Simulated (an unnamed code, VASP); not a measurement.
# MgI2: VASP beside the unnamed code

Aim: how closely do two programs agree when they are given the same cell, functional and k mesh? Of the first pair: The structure shown is the start of the unnamed-code relaxation below; VASP solves that cell, so the two are compared at the walk's first step.

Main program and level: unnamed code; plane waves, with VASP 6.6.1 beside it; PBE with D3(BJ).

### 1. The starting structure

The cell holds 3 atoms: 1 Mg and 2 I. Its edges and angles: a = 4.210 Å, b = 4.210 Å, c = 33.900 Å, α = 90.0°, β = 90.0°, γ = 120.0°. Vacuum lies along c.

### 2. The unnamed code: relaxation, PBE with D3(BJ)

The unnamed code runs on its default PAW (the set named soft_2) files.

The two programs are compared at the cell with which this relaxation starts, whose forces are those of its first step.

Input file input.yaml:

```yaml
crystal:
  lattice:
    - [4.21, 0.0, 0.0]
    - [-2.105, 3.6459669499, 0.0]
    - [0.0, 0.0, 33.9]
  atoms:
    - { symbol: Mg, position: [0.0, 0.0, 0.5] }
    - { symbol: I, position: [0.3333333333, 0.6666666667, 0.5492625369] }
    - { symbol: I, position: [0.6666666667, 0.3333333333, 0.4507374631] }
  periodic: [true, true, false]
kpoints:
  mp_grid: { grid: [6, 6, 1] }
hamiltonian:
  xc: pbe
  dispersion: d3bj
scf:
  occupations: { method: fermi_dirac, width: 0.02 }
relax:
  f_tol: 0.01
  max_steps: 100
  cell: {}
output:
  write_density: true
  write_potential: true
  elf: true
  volumetric_format: npy
```

Started as:

```console
$ dft run input.yaml --threads 4 --pin off --max-ram 17510MiB --backend cpu --events-out ev --progress --plain --runs-dir out
```

Numbers of over 12 decimals in the logs are rounded to 6 here.

The log of the run:

```text
Engine: dft, aarch64-unknown-linux-gnu
Pseudopotentials: kind: paw
Pseudopotential: Mg, paw, valence charge 10, recommended cutoff 420 eV (normal), Mg.paw
Pseudopotential: I, paw, valence charge 17, recommended cutoff 420 eV (normal), I.paw
Functional definition: PBE
  parameter kappa = 0.804
  parameter beta = 0.066725
  exchange = pbe_x(kappa = kappa, mu = beta*pi^2/3)
  correlation = pbe_c(beta = beta)
Crystal: 3 atoms, lattice volume = 520.349 Å³
Basis set: ecut = 420 eV, 10079 PW (Γ), exchange–correlation on 60×60×480 points (8 copies of the dense FFT grid, shifted against one another)
Bands: 27, of which v1, the nominal top of the filled ones, is band 22 counted from 1 (21 counted from 0)
Symmetry: 12 space group operations
Space group: P-3m1 (ITA 164), of the structure as read, at distance tolerance 8.0e-5 Å
k-points: 7 of 36
Non-local potential: Mg, projectors of the file, l = 0: 3, l = 1: 2, l = 2: 1
Non-local potential: I, projectors of the file, l = 0: 2, l = 1: 2, l = 2: 2, l = 3: 2
PAW form: soft (Blöchl's): semilocal exchange-correlation on the pseudo side does not see the compensation charge
PAW one-centre angular grid: Mg, 110 points (default); XC on 64 Gauss nodes
PAW one-centre angular grid: I, 590 points (default); XC on 64 Gauss nodes
Initial density: superposition of atomic densities (neutral atoms: chi_scale 0, normalization atom), corrected by the library's trained network
Initial wavefunctions: pseudopotential atomic-orbital guess
Functional: x = pbe(κ = 0.804, μ = 0.219515), c = pbe(β = 0.066725)
SCF iter   1: F=—  HF=-16953.494493 eV  |F-HF|=—  |Δ(HF+E_count)|=         —  Δρ=4.51e-4  dr2=2.66e-3  ethr=1.77e-3  ⟨swp⟩=22.6  Hψ=1773  notcnv=0
preconditioner: auto → Resta (q_TF=auto, 1.808 Å⁻¹)  ε∞=1.4  [insulator: Δε(μ)=3.647 eV  Ē_g=9.906 eV  σ=0.020 eV  W_gap=1.00  n_scr=48 (ndim 8)  ℏωp=6.5 eV  f_vac=0.783  D(μ)=0.00/eV (n_scr^D=0)  ε∞_Penn≈1.4  vacuum switching on, ρ_ref=7.1e-3 e/Å³]
SCF iter   2: F=—  HF=-16953.492656 eV  |F-HF|=—  |Δ(HF+E_count)|=   1.84e-3  Δρ=2.22e-4  dr2=3.62e-4  ethr=6.05e-6  ⟨swp⟩=4.3  Hψ=539  notcnv=0  defer=7
SCF iter   3: F=—  HF=-16953.492814 eV  |F-HF|=—  |Δ(HF+E_count)|=   1.59e-4  Δρ=1.03e-4  dr2=7.37e-5  ethr=8.24e-7  ⟨swp⟩=4.0  Hψ=402  notcnv=0  defer=7
SCF iter   4: F=—  HF=-16953.492839 eV  |F-HF|=—  |Δ(HF+E_count)|=   2.45e-5  Δρ=2.16e-5  dr2=3.30e-6  ethr=1.67e-7  ⟨swp⟩=3.4  Hψ=293  notcnv=0  defer=7
iter 5 did not close the SCF: its close was put off for the readings that it lacked (scf_convergence_deferred on its scf_iter line)
SCF iter   5: F=-16953.492844 eV  HF=-16953.492844 eV  |F-HF|=7.16e-7  |Δ(HF+E_count)|=   4.78e-6  Δρ=3.61e-6  dr2=8.70e-8  ethr=7.50e-9  ⟨swp⟩=3.0  Hψ=299  notcnv=0  defer=7
SCF iter   6: F=-16953.492844 eV  HF=-16953.492844 eV  |F-HF|=1.45e-7  |Δ(HF+E_count)|=   6.07e-7  Δρ=9.45e-7  dr2=3.84e-9  ethr=1.98e-10  ⟨swp⟩=11.1  Hψ=1522  notcnv=0
SCF 1 converged in 6 iterations: F = -16953.492844 eV  dr2 = 3.84e-9
  greatest PAW one-centre occupation: 1.000 electrons in one spin orbital (limit 2), on the Mg atom at site 0 (counted from 0), in its partial waves of l = 0
relax step   1: F+E_penalty+E_count = -16953.49284437 eV  Δ(F+E_penalty+E_count) = +0.000e0 eV  max|allowed force component| = 7.330e-2 eV/Å  Δτ_max = 0.0000 Å  P = -0.811 N/m  Ω = 520.349 Å³  fix = [c, alpha, beta]  reactions: c -0.000 N/m  (6 SCF iters, dr2 threshold 1.00e-7 eV, accepted)
[...]
relax step   3: F+E_penalty+E_count = -16953.50591424 eV  Δ(F+E_penalty+E_count) = -3.486e-3 eV  max|allowed force component| = 5.198e-2 eV/Å  Δτ_max = 0.0327 Å  P = +0.089 N/m  Ω = 497.343 Å³  energy of the carried Pulay correction = +3.882e-4 eV  fix = [c, alpha, beta]  reactions: c +0.000 N/m  (5 SCF iters, dr2 threshold 2.39e-7 eV, accepted)
[...]
relax step   4: F+E_penalty+E_count = -16953.50696614 eV  Δ(F+E_penalty+E_count) = -1.052e-3 eV  max|allowed force component| = 1.129e-2 eV/Å  Δτ_max = 0.0180 Å  P = +0.019 N/m  Ω = 501.317 Å³  energy of the carried Pulay correction = +3.199e-4 eV  fix = [c, alpha, beta]  reactions: c +0.000 N/m  (5 SCF iters, dr2 threshold 1.69e-7 eV, accepted)
[...]
relax step   5: F+E_penalty+E_count = -16953.50698925 eV  Δ(F+E_penalty+E_count) = -2.311e-5 eV  max|allowed force component| = 6.901e-4 eV/Å  Δτ_max = 0.0022 Å  P = -0.003 N/m  Ω = 501.402 Å³  energy of the carried Pulay correction = +3.185e-4 eV  fix = [c, alpha, beta]  reactions: c -0.000 N/m  (5 SCF iters, dr2 threshold 7.96e-9 eV, accepted)
[...]
relax step   6: F+E_penalty+E_count = -16953.50665960 eV  Δ(F+E_penalty+E_count) = +3.296e-4 eV  max|allowed force component| = 6.772e-4 eV/Å  Δτ_max = 0.0000 Å  P = -0.003 N/m  Ω = 501.402 Å³  fix = [c, alpha, beta]  reactions: c -0.000 N/m  stress off target by 2.51e-3 N/m on what of the cell is left free  SCF on the basis re-selected at this cell (its energy is not comparable with the rows above)  (5 SCF iters)
basis re-selected at this cell: Δ(F+E_penalty+E_count) = +3.296e-4 eV, ΔP = +0.001 N/m vs the last step (what re-selecting the basis moved, of the pressure what is left beyond the Pulay correction that the steps carried, after the strain that the cell walked since its last selection, with what the two solves' SCF thresholds leave and, on support functions, any second-order correction that the steps lacked; it is no m [...]
SCF converged after 5 iterations
Free energy (F): -16953.506660 eV
Harris-Foulkes:  -16953.506660 eV  (|F-HF|=2.07e-10)
Internal energy: -16953.506660 eV  (E = F + TS)
E sigma→0 (E₀):  -16953.506660 eV
Fermi energy:    -4.527000 eV
--- Per-component energies (eV) ---
  E_band       = -1615.876205
  E_kinetic    = 453.812215
  E_local      = -84571.937294  (includes V_loc(G=0)·N_el)
  E_nonlocal   = -85.588633
  E_hartree    = 41873.153179
  E_xc         = -285.121363
  E_vxc        = -294.612418  (∫ρ·V_xc dr)
  E_paw        = -9926.350293  (= ΣΔE_a)
  E_vpaw       = -863.856537  (= ΣTr[D̂ρ^β])
  E_aug_tail   = -0.000032  (compensation charges beyond the density's cutoff)
  E_ewald      = 35589.230222
  E_disp       = -0.704661  (pairwise vdW)
  E_smearing   = -0.000000  (= −TS)
  E_closure    = -0.000000  (closes the sum)
  Σ components = -16953.506660   (vs F -16953.506660, Δ=0.00e0)
--- Forces (eV/Å), atoms counted from 1 ---
  atom   1  Mg     0.00000000     0.00000000     0.00000000
  atom   2  I      0.00000000     0.00000000    -0.00067716
  atom   3  I      0.00000000    -0.00000000     0.00067716
  max |Σ_I F_I| component: 4.63e-18 eV/Å
--- 2D stress c σ (N/m, compression-positive) ---
       -0.002512      -0.000000      -0.000000
       -0.000000      -0.002512      -0.000000
       -0.000000      -0.000000      -0.000000
  P = ½ c Tr σ = -0.0025 N/m
--- Band table (eV; the first three rows and the last of 7) ---
  k-point 0: bands = [... 18 lower, -6.6161, -6.6161, -6.3437, -6.3437, -2.2567, -1.3965 (-1.3965°), -0.3945 (-0.3963°), -0.3205, ... 1 higher]
  k-point 1: bands = [... 18 lower, -7.1515, -6.9379, -6.9108, -6.4365, -1.6037 (-1.6037°), -0.8610 (-0.8610°), -0.2746 (-0.2750°), -0.1579, ... 1 higher]
  k-point 2: bands = [... 18 lower, -7.9059, -7.3394, -6.9741, -6.6904, -2.2497, -0.8733, -0.3713 (-0.3713°), 0.5225, ... 1 higher]
  k-point 6: bands = [... 18 lower, -8.8179, -8.3299, -7.1622, -7.1622, -1.9216, 0.0574, 0.0574, 1.6939, ... 1 higher]
  ° read free of the cell's end (the report's vacuum.weakly_bound_levels)
--- Relaxed structure (5 steps of the walk, 5 accepted, 1 SCFs on fresh bases) ---
  F+E_penalty+E_count = -16953.50665960 eV   max|allowed force component| = 6.772e-4 eV/Å   (the final SCF, on the basis selected at the relaxed cell)
  cell:  # Å, volume = 501.4016 Å³
    - [4.132641, 0, 0]
    - [-2.066321, 3.578972, 0]
    - [0, 0, 33.9]
  atoms:
    - { symbol: Mg, position: [0, 0, 0.5] }
    - { symbol: I, position: [0.333333, 0.666667, 0.549603] }
    - { symbol: I, position: [0.666667, 0.333333, 0.450397] }
```

It took 11 s on 4 threads of Arm Neoverse V1, shared host; peak memory 0.81 GiB.

Reading the cycles: dr2 is the Hartree energy of the density residual (eV), the measure of convergence; HF is the Harris–Foulkes estimate of the energy, which meets the free energy F at convergence.

### 3. VASP: single point, PBE with D3(BJ), start cell, pair 1

The same cell, functional, mesh and smearing now go to VASP, with its own data sets.

Lines of VASP's logs that name or quote its potential files are left out.

Input file INCAR:

```
SYSTEM = MgI2
PREC = Accurate
ENCUT = 520
EDIFF = 1E-06
NELM = 120
ISMEAR = -1
SIGMA = 0.02
LREAL = .FALSE.
ALGO = Normal
GGA = PE
IVDW = 12
NBANDS = 14
LORBIT = 11
LWAVE = .FALSE.
LCHARG = .FALSE.
ISIF = 2
LDIPOL = .TRUE.
IDIPOL = 3
DIPOL = 0.5 0.5 0.5
LVHAR = .TRUE.
LASPH = .TRUE.
GGA_COMPAT = .FALSE.
EFERMI = MIDGAP
NELMDL = -8
KPAR = 2
```

Input file POSCAR:

```
MgI2
1.0
    4.2100000000      0.0000000000      0.0000000000
   -2.1050000000      3.6459670000      0.0000000000
    0.0000000000      0.0000000000     33.9000000000
Mg I
1 2
Direct
    0.0000000000      0.0000000000      0.5000000000
    0.3333333333      0.6666666667      0.5492625369
    0.6666666667      0.3333333333      0.4507374631
```

Input file KPOINTS:

```
Automatic mesh
0
Gamma
6 6 1
0 0 0
```

Potentials, in the order of the species: Mg and I (PBE family, release 64).

Started as:

```console
$ mpirun -np 2 vasp_std
```

The log of the run:

```text
[banner, memory and clock lines left out]
running    2 mpi-ranks, on    1 nodes
 distrk:  each k-point on    1 cores,    2 groups
 distr:  one band on    1 cores,    1 groups

 POSCAR found type information on POSCAR MgI
 POSCAR found :  2 types and       3 ions
 LDA part: xc-table for (Slater+PW92), standard interpolation
 POSCAR, INCAR and KPOINTS ok, starting setup
 FFT: planning ... GRIDC
 FFT: planning ... GRID_SOFT
 FFT: planning ... GRID
 WAVECAR not read
 entering main loop
       N       E                     dE             d eps       ncg     rms          rms(c)
DAV:   1     0.116364980751E+03    0.11636E+03   -0.38938E+03   196   0.711E+02
DAV:   2     0.108321282361E+02   -0.10553E+03   -0.95511E+02   336   0.110E+02
DAV:   3    -0.716701899486E+01   -0.17999E+02   -0.17882E+02   262   0.584E+01
DAV:   4    -0.788172788603E+01   -0.71471E+00   -0.71426E+00   274   0.151E+01
DAV:   5    -0.790466687224E+01   -0.22939E-01   -0.22938E-01   300   0.316E+00
DAV:   6    -0.790496526532E+01   -0.29839E-03   -0.29839E-03   290   0.305E-01
DAV:   7    -0.790497092706E+01   -0.56617E-05   -0.56615E-05   314   0.418E-02
DAV:   8    -0.790497095246E+01   -0.25397E-07   -0.25094E-07   228   0.333E-03    0.375E+00
DAV:   9    -0.776179261740E+01    0.14318E+00   -0.15432E-01   250   0.190E+00    0.260E+00
DAV:  10    -0.774038656147E+01    0.21406E-01   -0.21210E-01   238   0.226E+00    0.571E-01
DAV:  11    -0.773224621100E+01    0.81404E-02   -0.30001E-02   238   0.905E-01    0.323E-01
DAV:  12    -0.773249917194E+01   -0.25296E-03   -0.28206E-03   268   0.322E-01    0.316E-01
DAV:  13    -0.773240818138E+01    0.90991E-04   -0.32349E-04   244   0.122E-01    0.661E-02
DAV:  14    -0.773241644288E+01   -0.82615E-05   -0.27187E-05   262   0.257E-02    0.146E-02
DAV:  15    -0.773243189201E+01   -0.15449E-04   -0.55870E-06   262   0.149E-02    0.215E-02
DAV:  16    -0.773243805731E+01   -0.61653E-05   -0.78571E-07   212   0.489E-03    0.626E-03
DAV:  17    -0.773245328894E+01   -0.15232E-04   -0.96327E-07   210   0.496E-03    0.106E-02
DAV:  18    -0.773246003883E+01   -0.67499E-05   -0.26694E-07   200   0.238E-03    0.860E-03
DAV:  19    -0.773246923664E+01   -0.91978E-05   -0.70126E-07   198   0.321E-03    0.333E-03
DAV:  20    -0.773247423865E+01   -0.50020E-05   -0.18750E-07   188   0.157E-03    0.228E-03
DAV:  21    -0.773247550846E+01   -0.12698E-05   -0.27378E-08   206   0.744E-04    0.258E-04
DAV:  22    -0.773247655828E+01   -0.10498E-05   -0.13040E-08   182   0.493E-04    0.698E-05
DAV:  23    -0.773247697223E+01   -0.41394E-06   -0.24577E-09   194   0.236E-04
   1 F= -.84107322E+01 E0= -.84107322E+01  d E =0.000000E+00
```

(Continued in part 2 of 2.)

[Lines on the potential files, build, host, timing and source positions are cut from VASP's logs without a mark.]

[Logs are printed without paths, hosts, clocks, repeated set-up lines and the standing remarks that a program may print on its own settings, such as how far it seeks lower states.]

[Hosts, paths, dates, database ids (printed as entryN), source tags and the programs' standing remarks are cut or masked in the printed files.]

[VASP runs that did not converge can be left out without a line of their own.]
